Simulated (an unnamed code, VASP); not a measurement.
# AlGa7As8: VASP beside the unnamed code, part 2 of 2

One calculation is typed for both programs; each brings its own data sets. How far apart do they land? The cell is taken from a series of runs on this material, whose earlier steps may have relaxed, scaled, displaced or heated it; both programs get it as it stands.

VASP 6.6.1 and the unnamed code.

So far: Starting point; VASP: relaxation of cell and atoms, r2SCAN.

**3. The unnamed code: relaxation of cell and atoms, r2SCAN**

Level of this step: the unnamed code beside VASP: Kohn-Sham DFT, plane waves, r2SCAN (unnamed code).

The unnamed code runs on its PAW soft_1 files.

The same cell, functional, mesh and smearing now go to the unnamed code.

input.yaml

```yaml
crystal:
  lattice:
    - [0.0, 5.653875, 5.653875]
    - [5.653875, 0.0, 5.653875]
    - [5.653875, 5.653875, 0.0]
  atoms:
    - { symbol: As, position: [0.375, 0.375, 0.375] }
    - { symbol: As, position: [0.375, 0.375, 0.875] }
    - { symbol: As, position: [0.375, 0.875, 0.375] }
    - { symbol: As, position: [0.375, 0.875, 0.875] }
    - { symbol: As, position: [0.875, 0.375, 0.375] }
    - { symbol: As, position: [0.875, 0.375, 0.875] }
    - { symbol: As, position: [0.875, 0.875, 0.375] }
    - { symbol: As, position: [0.875, 0.875, 0.875] }
    - { symbol: Ga, position: [0.0, 0.0, 0.5] }
    - { symbol: Ga, position: [0.0, 0.5, 0.0] }
    - { symbol: Ga, position: [1.0, 0.5, 0.5] }
    - { symbol: Ga, position: [0.5, 0.0, 0.0] }
    - { symbol: Ga, position: [0.5, 1.0, 0.5] }
    - { symbol: Ga, position: [0.5, 0.5, 0.0] }
    - { symbol: Ga, position: [0.5, 0.5, 0.5] }
    - { symbol: Al, position: [0.0, 0.0, 0.0] }
kpoints:
  mp_grid: { grid: [4, 4, 4] }
scf:
  occupations: { method: fermi_dirac, width: 0.02 }
hamiltonian:
  xc: r2scan
  pseudopotentials: { kind: paw, paw: { folder: soft_1 } }
basis:
  ecutwfc: 600
output:
  forces: true
  stress: true
relax:
  f_tol: 0.005
  max_steps: 70
  cell: { stress_tol: 0.02, p_target: 0 }
```

Command:

```sh
$ dft run input.yaml --threads 4 --pin off --max-ram 10240MiB --backend cpu --events-out ev --progress --plain --runs-dir out
```

Numbers of over 12 decimals in the logs are rounded to 6 here.

Output:

```text
Engine: dft, aarch64-unknown-linux-gnu
Pseudopotentials: kind: paw
Pseudopotential: As, paw, valence charge 15, recommended cutoff 500 eV (meta_gga), soft_1/As.paw
Pseudopotential: Ga, paw, valence charge 13, recommended cutoff 500 eV (meta_gga), soft_1/Ga.paw
Pseudopotential: Al, paw, valence charge 3, recommended cutoff 500 eV (meta_gga), soft_1/Al.paw
Functional definition: r2SCAN
  parameter k0 = 0.174
  parameter k1 = 0.065
  parameter a1 = 4.9479
  exchange = r2scan_x(k0 = k0, k1 = k1, a1 = a1)
  correlation = r2scan_c
Crystal: 16 atoms, lattice volume = 361.467 Å³
Basis set: ecut = 600 eV, 12039 PW (Γ), exchange–correlation on 256×256×256 points (64 copies of the dense FFT grid, shifted against one another)
Bands: 129, of which v1, the nominal top of the filled ones, is band 107 counted from 1 (106 counted from 0)
Symmetry: 24 space group operations
Space group: F-43m (ITA 216), of the structure as read, at distance tolerance 7.1e-5 Å
k-points: 8 of 64 (time reversal used)
Non-local potential: As, projectors of the file, l = 0: 2, l = 1: 2, l = 2: 3, l = 3: 1
Non-local potential: Ga, projectors of the file, l = 0: 2, l = 1: 2, l = 2: 3, l = 3: 1
Non-local potential: Al, projectors of the file, l = 0: 2, l = 1: 2, l = 2: 1
PAW form: soft (Blöchl's): semilocal exchange-correlation on the pseudo side does not see the compensation charge
PAW frozen core: As, regenerated for the run's functional (the file was generated under x = pbe(κ = 0.804, μ = 0.219515), c = pbe(β = 0.066725))
PAW frozen core: Ga, regenerated for the run's functional (the file was generated under x = pbe(κ = 0.804, μ = 0.219515), c = pbe(β = 0.066725))
PAW frozen core: Al, regenerated for the run's functional (the file was generated under x = pbe(κ = 0.804, μ = 0.219515), c = pbe(β = 0.066725))
PAW one-centre angular grid: As, 590 points (default); XC on 160 Gauss nodes
PAW one-centre angular grid: Ga, 590 points (default); XC on 160 Gauss nodes
PAW one-centre angular grid: Al, 302 points (default); XC on 160 Gauss nodes
Initial density: superposition of atomic densities (chi_scale 0.1, normalization cell, long waves kept (reshape's long-wave potential 0.02 eV rms))
Initial wavefunctions: pseudopotential atomic-orbital guess
Functional: x = r2scan, c = r2scan; τ floored in thin density (d = 2e-4 eV/Å³)
iter 1 solved again at ethr=2.20e-3 eV; its pass at ethr=3.10e-3 eV (dr2=4.72e0 eV) is discarded
SCF iter   1: F=—  HF=-65996.636436 eV  |F-HF|=—  |Δ(HF+E_count)|=         —  Δρ=4.87e-2  dr2=4.73e0  dr2_τ=5.06e-2  ethr=2.20e-3  ⟨swp⟩=1.4  Hψ=5003  notcnv=0
preconditioner: auto → Resta (q_TF=auto, 2.500 Å⁻¹)  ε∞=3.2  [insulator: Δε(μ)=0.982 eV  Ē_g=15.167 eV  σ=0.020 eV  W_gap=1.00  n_scr=112 (ndim 8)  ℏωp=22.6 eV  f_vac=0.000  D(μ)=0.00/eV (n_scr^D=0)  ε∞_Penn≈3.2]
SCF iter   2: F=—  HF=-65996.638890 eV  |F-HF|=—  |Δ(HF+E_count)|=   2.45e-3  Δρ=2.65e-2  dr2=1.61e0  dr2_τ=7.70e-3  ethr=2.20e-3  ⟨swp⟩=2.0  Hψ=1208  notcnv=0
SCF iter   3: F=—  HF=-65996.736339 eV  |F-HF|=—  |Δ(HF+E_count)|=   9.74e-2  Δρ=5.83e-3  dr2=1.18e-1  dr2_τ=1.64e-3  ethr=7.52e-4  ⟨swp⟩=3.1  Hψ=1862  notcnv=0
SCF iter   4: F=—  HF=-65996.620383 eV  |F-HF|=—  |Δ(HF+E_count)|=   1.16e-1  Δρ=2.49e-3  dr2=1.75e-2  dr2_τ=1.42e-4  ethr=5.52e-5  ⟨swp⟩=3.2  Hψ=1921  notcnv=0
SCF iter   5: F=—  HF=-65996.629532 eV  |F-HF|=—  |Δ(HF+E_count)|=   9.15e-3  Δρ=5.07e-4  dr2=1.04e-3  dr2_τ=4.41e-5  ethr=8.16e-6  ⟨swp⟩=2.1  Hψ=2071  notcnv=0
SCF iter   6: F=—  HF=-65996.628175 eV  |F-HF|=—  |Δ(HF+E_count)|=   1.36e-3  Δρ=2.20e-4  dr2=9.06e-5  dr2_τ=2.70e-6  ethr=4.86e-7  ⟨swp⟩=2.0  Hψ=2062  notcnv=0
SCF iter   7: F=—  HF=-65996.628357 eV  |F-HF|=—  |Δ(HF+E_count)|=   1.83e-4  Δρ=7.38e-5  dr2=1.44e-5  dr2_τ=2.31e-7  ethr=4.23e-8  ⟨swp⟩=2.0  Hψ=1568  notcnv=0
SCF iter   8: F=—  HF=-65996.628376 eV  |F-HF|=—  |Δ(HF+E_count)|=   1.85e-5  Δρ=1.17e-5  dr2=5.83e-7  dr2_τ=8.72e-9  ethr=6.74e-9  ⟨swp⟩=2.0  Hψ=1568  notcnv=0
SCF iter   9: F=-65996.628376 eV  HF=-65996.628376 eV  |F-HF|=3.39e-8  |Δ(HF+E_count)|=   2.80e-7  Δρ=3.26e-6  dr2=4.37e-8  dr2_τ=8.02e-10  ethr=4.67e-11  ⟨swp⟩=5.0  Hψ=3712  notcnv=0
SCF 1 converged in 9 iterations: F = -65996.628376 eV  dr2 = 4.37e-8
  greatest PAW one-centre occupation: 0.999 electrons in one spin orbital (limit 2), on the As atom at site 2 (counted from 0), in its partial waves of l = 2
relax step   1: F+E_penalty+E_count = -65996.62837605 eV  Δ(F+E_penalty+E_count) = +0.000e0 eV  max|allowed force component| = 2.953e-2 eV/Å  Δτ_max = 0.0000 Å  P = +0.522 GPa  Ω = 361.467 Å³  (9 SCF iters, dr2 threshold 1.00e-7 eV, accepted)
[...]
relax step   2: F+E_penalty+E_count = -65996.63270676 eV  Δ(F+E_penalty+E_count) = -4.331e-3 eV  max|allowed force component| = 5.782e-3 eV/Å  Δτ_max = 0.0032 Å  P = +0.025 GPa  Ω = 363.899 Å³  energy of the carried Pulay correction = -1.237e-4 eV  (6 SCF iters, dr2 threshold 6.80e-7 eV, accepted)
[...]
relax step   3: F+E_penalty+E_count = -65996.63273325 eV  Δ(F+E_penalty+E_count) = -2.650e-5 eV  max|allowed force component| = 2.258e-3 eV/Å  Δτ_max = 0.0010 Å  P = -0.005 GPa  Ω = 364.044 Å³  energy of the carried Pulay correction = -1.311e-4 eV  (6 SCF iters, dr2 threshold 2.09e-9 eV, accepted)
[...]
relax step   4: F+E_penalty+E_count = -65996.63285769 eV  Δ(F+E_penalty+E_count) = -1.244e-4 eV  max|allowed force component| = 2.260e-3 eV/Å  Δτ_max = 0.0000 Å  P = -0.005 GPa  Ω = 364.044 Å³  stress off target by 4.54e-3 GPa  SCF on the basis re-selected at this cell (its energy is not comparable with the rows above)  (5 SCF iters)
basis re-selected at this cell: Δ(F+E_penalty+E_count) = -1.244e-4 eV, ΔP = +0.000 GPa vs the last step (what re-selecting the basis moved, of the pressure what is left beyond the Pulay correction that the steps carried, after the strain that the cell walked since its last selection, with what the two solves' SCF thresholds leave and, on support functions, any second-order correction that the steps lacked; it is no measure of the basis error at this ecutwfc). The dense FFT grid was sized anew with the basis: this SCF ran on 72×72×72 points, the steps before it on 64×64×64, so part of this shift can come from that change (see relax.cell in the input reference). [rest of the remark cut]
SCF converged after 5 iterations
Free energy (F): -65996.632858 eV
Harris-Foulkes:  -65996.632858 eV  (|F-HF|=0.00e0)
Internal energy: -65996.632858 eV  (E = F + TS)
E sigma→0 (E₀):  -65996.632858 eV
Fermi energy:    7.917762 eV
--- Per-component energies (eV) ---
  E_band       = -2679.417100
  E_kinetic    = 1582.231302
  E_local      = -28651.788586  (includes V_loc(G=0)·N_el)
  E_nonlocal   = -3771.249655
  E_hartree    = 16558.247116
  E_xc         = -966.286637
  E_vxc        = -1061.321266  (∫ρ·V_xc dr)
  E_paw        = -30719.747298  (= ΣΔE_a)
  E_vpaw       = -3948.894345  (= ΣTr[D̂ρ^β])
  E_aug_tail   = 0.000015  (compensation charges beyond the density's cutoff)
  E_vtau       = 55.111132  (kinetic-family band-sum trace: ∫τ·v_τ [+ j·A + Jᵃ·Aᵃ] dr)
  E_ewald      = -20011.748395
  E_core_change = -16.290720  (= ΣΔE_core)
  E_smearing   = -0.000000  (= −TS)
  E_closure    = -0.000000  (closes the sum)
  Σ components = -65996.632858   (vs F -65996.632858, Δ=0.00e0)
--- Forces (eV/Å), atoms counted from 1 ---
  atom   1  As    -0.00099852    -0.00099852    -0.00099852
  atom   2  As     0.00099852     0.00099852    -0.00099852
  atom   3  As     0.00099852    -0.00099852     0.00099852
  atom   4  As     0.00226004    -0.00226004    -0.00226004
  atom   5  As    -0.00099852     0.00099852     0.00099852
  atom   6  As    -0.00226004     0.00226004    -0.00226004
  atom   7  As    -0.00226004    -0.00226004     0.00226004
  atom   8  As     0.00226004     0.00226004     0.00226004
  atom   9  Ga    -0.00000000    -0.00000000    -0.00134823
  atom  10  Ga    -0.00000000    -0.00134823    -0.00000000
  atom  11  Ga     0.00134823     0.00000000    -0.00000000
  atom  12  Ga    -0.00134823    -0.00000000    -0.00000000
  atom  13  Ga     0.00000000     0.00134823    -0.00000000
  atom  14  Ga    -0.00000000    -0.00000000     0.00134823
  atom  15  Ga    -0.00000000    -0.00000000    -0.00000000
  atom  16  Al    -0.00000000     0.00000000     0.00000000
  max |Σ_I F_I| component: 2.18e-17 eV/Å
--- Stress (GPa, compression-positive) ---
       -0.004539      -0.000000      -0.000000
       -0.000000      -0.004539       0.000000
       -0.000000       0.000000      -0.004539
  P = ⅓ Tr σ = -0.0045 GPa (-0.045 kbar)
--- Relaxed structure (3 steps of the walk, 3 accepted, 1 SCFs on fresh bases) ---
  F+E_penalty+E_count = -65996.63285769 eV   max|allowed force component| = 2.260e-3 eV/Å   (the final SCF, on the basis selected at the relaxed cell)
  cell:  # Å, volume = 364.0443 Å³
    - [0, 5.667281, 5.667281]
    - [5.667281, 0, 5.667281]
    - [5.667281, 5.667281, 0]
  atoms:
    - { symbol: As, position: [0.375005, 0.375005, 0.375005] }
    - { symbol: As, position: [0.375005, 0.375005, 0.874985] }
    - { symbol: As, position: [0.375005, 0.874985, 0.375005] }
    - { symbol: As, position: [0.374677, 0.875108, 0.875108] }
    - { symbol: As, position: [0.874985, 0.375005, 0.375005] }
    - { symbol: As, position: [0.875108, 0.374677, 0.875108] }
    - { symbol: As, position: [0.875108, 0.875108, 0.374677] }
    - { symbol: As, position: [0.875108, 0.875108, 0.875108] }
    - { symbol: Ga, position: [-0.000209588, -0.000209588, 0.500210] }
    - { symbol: Ga, position: [-0.000209588, 0.500210, -0.000209588] }
    - { symbol: Ga, position: [0.999790, 0.500210, 0.500210] }
    - { symbol: Ga, position: [0.500210, -0.000209588, -0.000209588] }
    - { symbol: Ga, position: [0.500210, 0.999790, 0.500210] }
    - { symbol: Ga, position: [0.500210, 0.500210, -0.000209588] }
    - { symbol: Ga, position: [0.5, 0.5, 0.5] }
    - { symbol: Al, position: [0, 0, 0] }
```

Together with a second run for the bands and any earlier pass of the relaxation (not shown), it took 2.7 min on 4 threads of Arm Neoverse V2, shared host.

Reading the cycles: dr2 is the Hartree energy of the density residual (eV), the measure of convergence; HF is the Harris–Foulkes estimate of the energy, which meets the free energy F at convergence.

**4. Side by side**

Known differences besides the potentials themselves: VASP keeps PBE cores, the unnamed code makes them for the functional; the data sets hold 214 valence electrons in the unnamed code (on its PAW soft_1 files) and 134 in VASP; the cutoff is 600 eV in the unnamed code and 550 eV in VASP; the unnamed code adds a Pulay correction to the stress that steers its cell, VASP none. Total energies have different zeros and are not compared.

Compared:

```csv
quantity,unnamed code,VASP,difference
volume (Å³),364.04,364.57,-0.14 %
"edge a after relaxation, in the typed setting (Å)",8.015,8.019,-0.05 %
```

**5. Results**

```
difference in volume (relaxation of cell and atoms, r2SCAN) : -0.14 %
```

**Reading.** The difference in volume is -0.14 % (relaxation of cell and atoms, r2SCAN), within the 1.2 % picked in this series as the mark of a large difference, as far as the stopping tolerances let one tell. The data sets hold unlike numbers of valence electrons (214 in the unnamed code and 134 in VASP), so part of the differences may come from the potentials. Such differences can come from data sets, numerical settings and the points named under the comparisons, not from the functional's error against experiment.

[Lines on the potential files, build, host, timing and source positions are cut from VASP's logs without a mark.]

[Logs are printed without paths, hosts, clocks, repeated set-up lines and the standing remarks that a program may print on its own settings, such as how far it seeks lower states.]

[Hosts, paths, dates, database ids (printed as entryN), source tags and the programs' standing remarks are cut or masked in the printed files.]

[VASP runs that did not converge can be left out without a line of their own.]
